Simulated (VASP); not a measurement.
Computed with PBEsol GGA, VASP's PBE PAW potentials (set 64) (plane waves; VASP).

The input files of a VASP run:

File POSCAR:
```
NbN
1
    0.0000000000     2.1886747134     2.1886747134
    2.1886747134    -0.0000000000     2.1886747134
    2.1886747134     2.1886747134     0.0000000000
Nb N
1 1
Direct
  0.0000000000   1.0000000000   0.0000000000
  0.5000000000   0.5000000000   0.5000000000
```

**KPOINTS**
```
kpoints
0
G
  16 16 16
```

INCAR:
```
! general
SYSTEM =NbN
PREC   =Accurate
ENCUT  =520   ! plane-wave cut-off (eV)
LREAL  =.FALSE.   ! projection in real space or not
LASPH  =.TRUE.   ! aspherical one-centre terms

! electronic loop
EDIFF  =1E-7
NELM   =100   ! most electronic steps
ALGO   =Normal   ! blocked Davidson
LMAXMIX=4

! smearing
ISMEAR =-5   ! tetrahedra, Bloechl

! functional
GGA    =PS   ! PBEsol

! ions
ISIF   =2   ! forces and stress, cell fixed

! output
LWAVE  =.FALSE.
LCHARG =.TRUE.
LORBIT =11   ! lm-projected
NEDOS  =601   ! DOS grid
```

POTCAR, in this order: Nb_sv N (PBE.64 set). Program: vasp_std.

What VASP printed:

### OUTCAR
```
 ion  position               nearest neighbor table
   1  0.000  0.000  0.000-   2 2.19   2 2.19   2 2.19   2 2.19   2 2.19   2 2.19
   2  0.500  0.500  0.500-   1 2.19   1 2.19   1 2.19   1 2.19   1 2.19   1 2.19
  LATTYP: Found a face centered cubic cell.
 ALAT       =     4.3773494268
 Subroutine PRICEL returns:
 Original cell was already a primitive cell.
 Subroutine GETGRP returns: Found 48 space group operations
The static configuration has the point symmetry O_h .
The dynamic configuration has the point symmetry O_h .
 Subroutine INISYM returns: Found 48 space group operations
 Subroutine IBZKPT returns following result:
 Found    145 irreducible k-points:

 Following reciprocal coordinates:
            Coordinates               Weight
  0.000000  0.000000  0.000000      1.000000
  0.062500  0.000000  0.000000      8.000000
  0.125000  0.000000  0.000000      8.000000
  0.187500  0.000000  0.000000      8.000000
  0.250000  0.000000  0.000000      8.000000
  0.312500  0.000000  0.000000      8.000000
  0.375000  0.000000  0.000000      8.000000
  0.437500  0.000000  0.000000      8.000000
  0.500000  0.000000  0.000000      4.000000
...
```

File OSZICAR:
```
       N       E                     dE             d eps       ncg     rms          rms(c)
DAV:   1     0.168706976963E+03    0.16871E+03   -0.10478E+04  3778   0.146E+03
DAV:   2    -0.145205715511E+02   -0.18323E+03   -0.17746E+03  4386   0.505E+02
DAV:   3    -0.245741274344E+02   -0.10054E+02   -0.97923E+01  5308   0.984E+01
DAV:   4    -0.251368081606E+02   -0.56268E+00   -0.56082E+00  5599   0.238E+01
DAV:   5    -0.251563809251E+02   -0.19573E-01   -0.19548E-01  5594   0.350E+00    0.129E+01
DAV:   6    -0.220660134110E+02    0.30904E+01   -0.14517E+01  6113   0.375E+01    0.466E+00
DAV:   7    -0.219250489527E+02    0.14096E+00   -0.73475E-01  5346   0.951E+00    0.282E+00
DAV:   8    -0.219052639650E+02    0.19785E-01   -0.17959E-01  5076   0.442E+00    0.687E-01
DAV:   9    -0.219026369544E+02    0.26270E-02   -0.32522E-02  5285   0.182E+00    0.445E-01
DAV:  10    -0.219025361824E+02    0.10077E-03   -0.23253E-03  5181   0.607E-01    0.125E-01
DAV:  11    -0.219024730785E+02    0.63104E-04   -0.47501E-04  4952   0.222E-01    0.341E-02
DAV:  12    -0.219024718604E+02    0.12180E-05   -0.26695E-05  5438   0.618E-02    0.854E-03
DAV:  13    -0.219024723424E+02   -0.48202E-06   -0.14180E-06  5994   0.153E-02    0.673E-03
DAV:  14    -0.219024727698E+02   -0.42736E-06   -0.27534E-07  4061   0.790E-03    0.186E-03
DAV:  15    -0.219024727674E+02    0.23838E-08   -0.22525E-08  2500   0.233E-03
   1 F= -.21902473E+02 E0= -.21902473E+02  d E =0.000000E+00
```

OUTCAR:
```
------------------------ aborting loop because EDIFF is reached ----------------------------------------
  FORCE on cell =-STRESS in cart. coord.  units (eV):
  Direction    XX          YY          ZZ          XY          YZ          ZX
  --------------------------------------------------------------------------------------
  Total        0.0129833      0.0129833      0.0129833      0.0000000      0.0000000      0.0000000
  in kB        0.9920257      0.9920257      0.9920257      0.0000000      0.0000000      0.0000000
  external PRESSURE =       0.9920257 kB  Pullay stress =       0.0000000 kB
  volume of cell :       20.97
      direct lattice vectors                 reciprocal lattice vectors
     0.000000000  2.188674713  2.188674713    -0.228448749  0.228448749  0.228448749
     2.188674713  0.000000000  2.188674713     0.228448749 -0.228448749  0.228448749
     2.188674713  2.188674713  0.000000000     0.228448749  0.228448749 -0.228448749
  FREE ENERGIE OF THE ION-ELECTRON SYSTEM (eV)
  ---------------------------------------------------
  free  energy   TOTEN  =       -21.9024727674 eV

  energy  without entropy=      -21.9024727674  energy(sigma->0) =      -21.90247277

 total charge

# of ion       s       p       d       tot
------------------------------------------
    1        2.153   6.060   2.456  10.669
    2        1.233   2.510   0.000   3.743
--------------------------------------------------
tot          3.387   8.570   2.456  14.412
```
(Selected blocks of OUTCAR.)

For a metal the tetrahedron method with Blöchl corrections gives inexact stress and forces.

The compound is NbN in the rock salt structure, the cubic δ form, which competes with hexagonal ones. It was relaxed first. VASP warned that the highest band is occupied, so more bands are needed.
